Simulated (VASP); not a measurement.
The cell holds one ZrS$_{2}$ (1T layered) monolayer, with vacuum along c. Ionisation potential and electron affinity count from the cell's own band edges, surface states included.

Given:

```yaml
crystal:
  lattice:
    - [3.63599, 0.00000, 0.00000]
    - [-1.81799, 3.14886, 0.00000]
    - [0.00000, 0.00000, 18.92805]
  atoms:
    - { symbol: S, position: [0.66667, 0.33333, 0.42345] }
    - { symbol: S, position: [0.33333, 0.66667, 0.57655] }
    - { symbol: Zr, position: [0.00000, 0.00000, 0.50000] }
```

The numbers are results of PBEsol GGA, VASP's PBE PAW potentials (set 64) (plane waves; VASP), not measurements. Settings: 400 eV cut-off, 12×12×1 Γ-centred mesh, Gaussian smearing of 0.050 eV, potentials S Zr_sv.

```
Item                                           Value
----------------------------------------  ----------
energy to cut it from the bulk, per area  3.5 meV/Å²
ionisation potential                         6.37 eV
electron affinity                            5.34 eV
band gap (on the k-mesh)                     1.04 eV
```

The cell is a sheet with vacuum, built from ZrS2 (1T layered). PBEsol has no dispersion term, so the energy to cut the sheet from the bulk leaves out most of the van der Waals binding between layers and is too low.
